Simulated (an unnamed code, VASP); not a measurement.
# Cross-check of SiO2 (amorphous SiO2) between VASP and the unnamed code, part 2 of 2

Aim: how closely do two programs agree when they are given the same cell, functional and k mesh? Of the first pair: The structure shown is the start of the unnamed-code relaxation below; VASP solves that cell, so the two are compared at the walk's first step.

VASP 6.6.1 and the unnamed code.

So far: The structure; the unnamed code: relaxation, PBE.

**3. VASP: single point, PBE, start cell, pair 1**

Level of this step: PBE; plane waves and PAW (Si, O) (VASP).

The same cell, functional, mesh and smearing now go to VASP, with its own data sets.

Lines of VASP's logs that name or quote its potential files are left out.

Input file INCAR:

```
SYSTEM = SiO2
PREC = Accurate
ENCUT = 520
EDIFF = 1E-06
NELM = 120
ISMEAR = -1
SIGMA = 0.025
LREAL = Auto
ALGO = Normal
GGA = PE
NBANDS = 288
LORBIT = 11
LWAVE = .FALSE.
LCHARG = .FALSE.
ISIF = 2
LASPH = .TRUE.
GGA_COMPAT = .FALSE.
EFERMI = MIDGAP
NCORE = 2
```

Input file POSCAR:

```
SiO2
1.0
   10.8288000000      0.0000000000      0.0000000000
    0.0000000000     10.8288000000      0.0000000000
    0.0000000000      0.0000000000     10.8288000000
Si O
28 56
Direct
    0.7464261968      0.2887392878      0.6155437352
    0.4616855053      0.8624224291      0.3873374704
    0.9604942376      0.7254081708      0.6635730644
    0.2777870124      0.0000831117      0.1947491874
    0.4665798611      0.1496657063      0.0388039303
    0.8725805260      0.0385268913      0.0748467051
    0.7794584811      0.7168938387      0.8669104610
    0.7263316342      0.4925661200      0.2543402778
    0.1053025266      0.6923666519      0.2745456560
    0.3194813830      0.0149416371      0.6523160461
    0.1580415189      0.4255134456      0.9608174498
    0.5379081708      0.1160701093      0.4899896572
    0.1075188387      0.9001828457      0.4791759013
    0.3092771129      0.4983470006      0.1929669031
    0.4698673907      0.3206357122      0.8297872340
    0.4047355201      0.7523178930      0.6494163712
    0.8748337766      0.4876809988      0.0169640219
    0.1795582151      0.6620585845      0.8090000739
    0.9118738918      0.5717808067      0.4425421099
    0.2132553930      0.2561133274      0.7344858156
    0.7597425384      0.2496583186      0.8866264037
    0.0328937648      0.1101045361      0.3124907654
    0.0977208924      0.8427526596      0.0290521572
    0.5277962470      0.6883034131      0.1754026300
    0.6288416076      0.9087618203      0.0195958924
    0.5139442967      0.3020094563      0.2682938091
    0.0184785018      0.3211805556      0.5081911200
    0.6004081708      0.5385730644      0.7205415189
    0.1598884456      0.3147440160      0.8608156028
    0.5399213209      0.2334423020      0.1374390514
    0.4993905142      0.2026817376      0.3756187204
    0.5471612736      0.8045489805      0.0863715278
    0.9810043587      0.9408706413      0.0247395833
    0.0570423316      0.6335512707      0.7302655881
    0.1463042996      0.8058510638      0.3670120420
    0.0383514332      0.8236554374      0.5857343381
    0.0123744090      0.4652685431      0.4760822991
    0.0736739066      0.7397033836      0.1368757388
    0.8444795361      0.6289708924      0.9712064125
    0.6088301566      0.2510158097      0.8535664155
    0.6350657506      0.3828956117      0.2858211436
    0.8213744829      0.1439309988      0.9756020981
    0.0170471336      0.0003509161      0.4153184102
    0.4097037530      0.2471557329      0.9428191489
    0.3966644504      0.3966367465      0.2600934545
    0.2842512559      0.6945275561      0.7111037234
    0.9813460402      0.6511709515      0.3397791076
    0.7477836879      0.9587396572      0.0997155733
    0.5187278369      0.7536199764      0.3082428339
    0.5131316489      0.6488068853      0.6637115839
    0.4250424793      0.0945534131      0.5839520538
    0.3646387411      0.9309988180      0.2950465426
    0.7022661791      0.6149896572      0.7914265662
    0.5473367317      0.0306497488      0.9923814273
    0.1667405437      0.0737108452      0.2586436170
    0.6435893174      0.5962064125      0.1838615544
    0.4083000887      0.6041020242      0.1464058806
    0.6943613327      0.8277186761      0.9134899527
    0.6502567228      0.1884604019      0.5583167110
    0.3604923907      0.0924663859      0.1201610520
    0.8044473995      0.2440898345      0.7470541519
    0.2140495715      0.9112459368      0.0933713800
    0.6672761525      0.4214779108      0.6426473848
    0.2214280437      0.9669769504      0.5476691785
    0.7877234781      0.5301695479      0.3808916962
    0.8705396720      0.3017139480      0.5382775561
    0.0407709072      0.2363881501      0.3880485372
    0.9342586436      0.0982103280      0.1990432920
    0.8849826389      0.6486221927      0.5643192228
    0.8355865839      0.4658687943      0.1579584072
    0.3923980496      0.8963042996      0.7101894947
    0.8777426862      0.7740839243      0.7729388298
    0.1188127955      0.2884160757      0.6186742760
    0.5525542996      0.9743738918      0.4352005762
    0.2130614657      0.5448156767      0.8885564421
    0.7947695035      0.3838190751      0.9420065012
    0.5141012855      0.4602264332      0.8174589982
    0.2369791667      0.4247469710      0.0859005615
    0.2074191046      0.5832963948      0.2649693410
    0.4058344415      0.7945201684      0.5072307181
    0.0170101950      0.4576130319      0.9942929965
    0.1389904699      0.7749335106      0.9030271129
    0.3580821513      0.3100989953      0.7279569297
    0.2406083777      0.1082668440      0.7364989657
```

Input file KPOINTS:

```
Automatic mesh
0
Gamma
1 1 1
0 0 0
```

Potentials, in the order of the species: Si and O (PBE family, release 64).

Command:

```
$ mpirun -np 8 vasp_gam
```

Numbers of over 12 decimals in the logs are rounded to 6 here.

Log:

```text
[banner, memory and clock lines left out]
running    8 mpi-ranks, on    1 nodes
[...]
LDA part: xc-table for (Slater+PW92), standard interpolation
 POSCAR, INCAR and KPOINTS ok, starting setup
[...]
entering main loop
       N       E                     dE             d eps       ncg     rms          rms(c)
DAV:   1     0.421057056456E+04    0.42106E+04   -0.26147E+05   584   0.150E+03
DAV:   2    -0.361984151664E+03   -0.45726E+04   -0.44293E+04   704   0.372E+02
DAV:   3    -0.740785469937E+03   -0.37880E+03   -0.37645E+03   688   0.115E+02
DAV:   4    -0.748546950290E+03   -0.77615E+01   -0.77327E+01   696   0.178E+01
[...]
DAV:  17    -0.654471650287E+03    0.19096E-05   -0.19739E-05   680   0.134E-02    0.108E-02
DAV:  18    -0.654471647850E+03    0.24363E-05   -0.25067E-06   528   0.901E-03    0.347E-03
DAV:  19    -0.654471647597E+03    0.25368E-06   -0.29586E-06   512   0.545E-03
   1 F= -.65447165E+03 E0= -.65447165E+03  d E =0.000000E+00
```

OUTCAR, selected parts (step 3):

```text
  Total       26.5709149     10.6891235     36.0657482     25.9423926     -4.1678743    -20.7703351
  in kB       33.5255640     13.4868858     45.5055671     32.7325328     -5.2587703    -26.2067452
  external PRESSURE =      30.8393390 kB  Pullay stress =       0.0000000 kB

 POSITION                                       TOTAL-FORCE (eV/Angst)
 -----------------------------------------------------------------------------------
      8.08290      3.12670      6.66560        -0.917811      0.929295      1.428793
      4.99950      9.33900      4.19440        -0.425408      1.379225     -0.084027
     10.40100      7.85530      7.18570         1.506601     -0.398157     -0.449147
      3.00810      0.00090      2.10890        -0.728925     -1.095168      0.319896
      5.05250      1.62070      0.42020         0.885384     -0.240573      0.616466
      9.44900      0.41720      0.81050         0.236531     -0.546311     -0.532725
      8.44060      7.76310      9.38760        -0.158330     -1.385921      0.258366
      7.86530      5.33390      2.75420        -0.765728      0.764292     -1.481099
[...]
9.47340      5.28100      0.18370        -1.011399     -0.236512     -0.998890
      1.94440      7.16930      8.76050        -1.154236      0.847458      0.400198
      9.87450      6.19170      4.79220         1.814621     -0.108380     -0.123858
      2.30930      2.77340      7.95360         1.169345      0.329235     -0.574472
      8.22710      2.70350      9.60110        -1.317130      0.730987      0.298884
[...]
-----------------------------------------------------------------------------------
    total drift:                               -0.036628      0.000111      0.009763

  FREE ENERGIE OF THE ION-ELECTRON SYSTEM (eV)
  ---------------------------------------------------
  free  energy   TOTEN  =      -654.4716475968 eV

  energy  without entropy=     -654.4716475968  energy(sigma->0) =     -654.47164760

[... 3 further parts left out ...]
[key lines of the parts left out:]
E-fermi :   2.5495
```

The run ends at a pressure of 3.08 GPa, with forces up to 2.1 eV/Å.

**4. Differences**

Known differences besides the potentials themselves: the cutoff is 420 eV in the unnamed code and 520 eV in VASP (PREC = Accurate, projectors in real space). Total energies have different zeros and are not compared.

Forces on 9 of the 84 atoms, those with the largest forces and the largest differences (eV/Å; atoms numbered as in POSCAR):

| atom | unnamed code x, y, z | VASP x, y, z |
| --- | --- | --- |
| Si1 | -0.903, 0.932, 1.464 | -0.918, 0.929, 1.429 |
| Si8 | -0.764, 0.776, -1.508 | -0.766, 0.764, -1.481 |
| Si15 | 1.566, -1.093, -0.395 | 1.565, -1.088, -0.407 |
| Si19 | 1.844, -0.111, -0.134 | 1.815, -0.108, -0.124 |
| Si21 | -1.328, 0.757, 0.256 | -1.317, 0.731, 0.299 |
| Si22 | 0.712, -1.995, -0.011 | 0.685, -1.953, -0.028 |
| Si23 | 0.182, 0.298, 1.568 | 0.169, 0.299, 1.526 |
| O44 | -1.751, -0.158, 0.620 | -1.759, -0.159, 0.620 |
| O61 | 1.271, -0.830, -0.985 | 1.282, -0.836, -0.995 |

The forces differ by 12 meV/Å r.m.s., which is 1.7 % of the r.m.s. force of 0.683 eV/Å (both taken over all components).

**5. The unnamed code: relaxation, PBE**

This run makes the geometry at which the two programs are then compared. The cell compared in this pair holds 1221.21 Å³, against 1269.82 Å³ for the pair before.

The structure compared here is the end of the unnamed-code relaxation.

This is the run of step 2 again, met here at its other cell.

**6. VASP: single point, PBE, relaxed cell, pair 2**

The same cell, functional, mesh and smearing now go to VASP, with its own data sets.

INCAR, as its differences from that of step 3:

```diff
@@ -2,3 +2,3 @@
 PREC = Accurate
-ENCUT = 520
+ENCUT = 600
 EDIFF = 1E-06
```

Input file POSCAR:

```
SiO2
1.0
   10.7213510000      0.4409860000     -0.3347540000
    0.4409860000     10.4908490000     -0.0540600000
   -0.3347540000     -0.0540600000     10.8868910000
Si O
28 56
Direct
    0.7504200000      0.2693900000      0.6201600000
    0.4612800000      0.8548500000      0.3888500000
    0.9513900000      0.7479700000      0.6597400000
    0.2744300000      0.0138200000      0.1881200000
    0.4636900000      0.1554500000      0.0515600000
    0.8635700000      0.0305500000      0.0792200000
    0.7688700000      0.7141500000      0.8533100000
    0.7340200000      0.4817100000      0.2476300000
    0.1146500000      0.6927300000      0.2892000000
    0.3308500000      0.0166100000      0.6477000000
    0.1593300000      0.4310800000      0.9585400000
    0.5440600000      0.1030500000      0.4951700000
    0.0982400000      0.9104800000      0.4938200000
    0.3180500000      0.5071800000      0.1941800000
    0.4749400000      0.3241200000      0.8348200000
    0.3978600000      0.7483600000      0.6397100000
    0.8672700000      0.4844400000      0.0130500000
    0.1764400000      0.6677500000      0.8042300000
    0.9123000000      0.5893600000      0.4327900000
    0.2222000000      0.2565200000      0.7415400000
    0.7564300000      0.2450000000      0.8802900000
    0.0212200000      0.1139600000      0.3124100000
    0.1102300000      0.8459900000      0.0368900000
    0.5222000000      0.6849500000      0.1755000000
    0.6222800000      0.9017900000      0.0180700000
    0.5390100000      0.2953100000      0.2742600000
    0.0101300000      0.3213600000      0.5136100000
    0.5995500000      0.5232900000      0.7162300000
    0.1628500000      0.3032400000      0.8708500000
    0.5653000000      0.2100800000      0.1509500000
    0.5064600000      0.2023400000      0.3831900000
    0.5411300000      0.8045700000      0.0882400000
    0.9809400000      0.9405600000      0.0270700000
    0.0520400000      0.6372300000      0.7191200000
    0.1440300000      0.7984300000      0.3965200000
    0.0275600000      0.8643700000      0.6122100000
    0.0072100000      0.4744500000      0.4926000000
    0.0989500000      0.7446500000      0.1478200000
    0.8308200000      0.6353900000      0.9751800000
    0.6078800000      0.2329300000      0.8361900000
    0.6715800000      0.3581800000      0.2987700000
    0.8128300000      0.1361700000      0.9760800000
    0.9989000000      0.0107200000      0.4181400000
    0.4175000000      0.2745300000      0.9594800000
    0.4224300000      0.4052600000      0.2610100000
    0.2785500000      0.6988100000      0.7062600000
    0.9794200000      0.6473800000      0.3189300000
    0.7466400000      0.9428700000      0.1006700000
    0.5330500000      0.7371600000      0.3166700000
    0.5066700000      0.6315900000      0.6439500000
    0.4265300000      0.1050900000      0.5835100000
    0.3623800000      0.9335400000      0.2919300000
    0.7150400000      0.6023400000      0.7667100000
    0.5278000000      0.0287900000      0.9845100000
    0.1530500000      0.0795500000      0.2508500000
    0.6321900000      0.5710300000      0.1631900000
    0.3895300000      0.6241500000      0.1366600000
    0.6657500000      0.8267800000      0.8939800000
    0.6699300000      0.1527900000      0.5657700000
    0.3446600000      0.1256000000      0.1274100000
    0.8237000000      0.2259500000      0.7512200000
    0.2320000000      0.9231300000      0.0740800000
    0.6561200000      0.4025800000      0.6324300000
    0.2198600000      0.9812400000      0.5462900000
    0.7794200000      0.5489000000      0.3750300000
    0.8674500000      0.2899500000      0.5378000000
    0.0350500000      0.2512300000      0.3810400000
    0.9076900000      0.1058700000      0.2053800000
    0.8757100000      0.6919600000      0.5403800000
    0.8501200000      0.4536800000      0.1580100000
    0.4120300000      0.8892300000      0.7063500000
    0.8599900000      0.7904800000      0.7696400000
    0.1205300000      0.2848000000      0.6229200000
    0.5621100000      0.9542600000      0.4447300000
    0.2215200000      0.5395200000      0.8811000000
    0.7802400000      0.3870300000      0.9349400000
    0.5199400000      0.4689700000      0.8261900000
    0.2380800000      0.4280100000      0.0914900000
    0.2245200000      0.5745600000      0.2942400000
    0.3885500000      0.7854800000      0.4935800000
    0.0134900000      0.4589900000      0.9864500000
    0.1376200000      0.7805700000      0.9035600000
    0.3580600000      0.3195000000      0.7295200000
    0.2604500000      0.1022900000      0.7527500000
```

KPOINTS is that of step 3.

Command:

```
$ mpirun -np 8 vasp_gam
```

Log:

```text
[... set-up lines as in an earlier step ...]
 entering main loop
       N       E                     dE             d eps       ncg     rms          rms(c)
DAV:   1     0.439793919643E+04    0.43979E+04   -0.28384E+05   592   0.169E+03
DAV:   2    -0.335962880703E+03   -0.47339E+04   -0.45626E+04   704   0.384E+02
DAV:   3    -0.738693804784E+03   -0.40273E+03   -0.40021E+03   688   0.119E+02
DAV:   4    -0.747133660953E+03   -0.84399E+01   -0.84025E+01   696   0.185E+01
[...]
DAV:  14    -0.659188056063E+03    0.25621E-04   -0.58239E-05   696   0.227E-02    0.235E-02
DAV:  15    -0.659188038973E+03    0.17091E-04   -0.25246E-05   656   0.181E-02    0.514E-03
DAV:  16    -0.659188038343E+03    0.62960E-06   -0.96432E-06   696   0.782E-03
   1 F= -.65918804E+03 E0= -.65918804E+03  d E =0.000000E+00
```

Hardware: 8 MPI ranks of Intel Xeon 6975P-C (Granite Rapids), shared host.

OUTCAR, selected parts (step 6):

```text
  Total       -0.9960316     -0.8939436     -0.7964072      0.3519297      0.0275183     -0.2532811
  in kB       -1.3067562     -1.1728205     -1.0448565      0.4617186      0.0361030     -0.3322953
  external PRESSURE =      -1.1748111 kB  Pullay stress =       0.0000000 kB

 POSITION                                       TOTAL-FORCE (eV/Angst)
 -----------------------------------------------------------------------------------
      7.95671      3.12353      6.48585        -0.003935     -0.016577     -0.055390
      5.19235      9.15050      4.03274        -0.011330     -0.015025      0.003459
     10.30918      8.23072      6.82360        -0.022804      0.036128      0.002559
      2.88538      0.25583      1.95543         0.005824      0.020448      0.014835
      5.02267      1.83250      0.39770        -0.023886     -0.006793     -0.027924
      9.24559      0.69704      0.57172         0.001120      0.015539     -0.008142
      8.27261      7.78497      8.99390        -0.003745      0.023904     -0.007381
      7.99922      5.36385      2.42416         0.004543     -0.014536      0.020394
      1.43788      7.30225      3.07266        -0.003904      0.008952     -0.001958
      3.33766      0.28514      6.93979        -0.004692      0.017880      0.001207
      1.57746      4.54084     10.35888        -0.009807     -0.023951      0.021088
[...]
9.50757      5.46394     -0.17444         0.028068      0.003315      0.004254
      1.91692      7.03960      8.66040         0.047712      0.019173     -0.007865
[...]
-----------------------------------------------------------------------------------
    total drift:                                0.024628     -0.010663     -0.019686

  FREE ENERGIE OF THE ION-ELECTRON SYSTEM (eV)
  ---------------------------------------------------
  free  energy   TOTEN  =      -659.1880383430 eV

  energy  without entropy=     -659.1880383430  energy(sigma->0) =     -659.18803834

[... 1 part as in an earlier step ...]

[... 2 further parts left out ...]
[key lines of the parts left out:]
E-fermi :   2.7098
```

The run ends at a pressure of -0.12 GPa, with forces up to 0.058 eV/Å.

**7. Side by side**

What differs besides the data sets and the points named for the pairs above, as far as they apply: the cutoff is 420 eV in the unnamed code and 600 eV in VASP (PREC = Accurate, projectors in real space). Total energies have different zeros and are not compared.

Both answers:

| quantity | unnamed code | VASP | difference |
| --- | --- | --- | --- |
| pressure (GPa) | -0.01 | -0.12 | +0.11 |
| gap on the k mesh (eV) | 5.404 | 5.404 | 0.000 |

The largest component of a force difference here is 53 meV/Å. A gap on the mesh is an upper bound, since the band edges may lie between its points.

**8. Summary of results**

```json
{
 "r.m.s. force difference (single point, PBE, start cell, pair 1)": "1.7 % of the r.m.s. force",
 "r.m.s. force difference (single point, PBE, relaxed cell, pair 2)": "13 meV/Å"
}
```

The r.m.s. force difference is 13 meV/Å (single point, PBE, relaxed cell, pair 2), beyond the 12 meV/Å picked in this series as the mark of a large difference. What causes the difference of the single point, PBE, relaxed cell, pair 2 pair stays open here. How closely two codes agree says nothing of how well the functional describes the real material.

[Lines on the potential files, build, host, timing and source positions are cut from VASP's logs without a mark.]

[Logs are printed without paths, hosts, clocks, repeated set-up lines and the standing remarks that a program may print on its own settings, such as how far it seeks lower states.]

[Hosts, paths, dates, database ids (printed as entryN), source tags and the programs' standing remarks are cut or masked in the printed files.]

[VASP runs that did not converge can be left out without a line of their own.]
